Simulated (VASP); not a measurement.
A cell of ZrO2 (fluorite) near equilibrium:

```yaml
crystal:
  lattice:
    - [0.00000, 2.55920, 2.55920]
    - [2.55920, 0.00000, 2.55920]
    - [2.55920, 2.55920, 0.00000]
  atoms:
    - { symbol: Zr, position: [0.00000, 0.00000, 0.00000] }
    - { symbol: O, position: [0.25000, 0.25000, 0.25000] }
    - { symbol: O, position: [0.75000, 0.75000, 0.75000] }
```

These are PBE GGA, VASP's PBE PAW potentials (set 64) (plane waves; VASP) values and carry that method's errors.

| run | ΔE (meV/atom) | σxx | σyy | σzz | largest shear component, with its sign (GPa) | largest force (eV/Å) | gap (eV) |
|---|---|---|---|---|---|---|---|
| as it is | 0.0 | -0.28 | -0.28 | -0.28 | 0.00 | 0.000 | 3.31 |
| after one change | 1.0 | -0.25 | -0.19 | -0.25 | 0.73 | 0.248 | 3.31 |
Stress is in GPa, positive when the cell is compressed; gaps are those on the k-mesh, and 0.00 means metallic.

Which change was made?
A. atom 2 (O) moved by -0.025 Å along y
B. atom 3 (O) moved by -0.050 Å along x
C. uniaxial strain of +2.0 % along y
D. atom 2 (O) moved by -0.200 Å along x

A, atom 2 (O) moved by -0.025 Å along y

The compound is ZrO2 in the fluorite structure, the high-temperature cubic form, which is unstable at 0 K; the monoclinic form is the stable one.
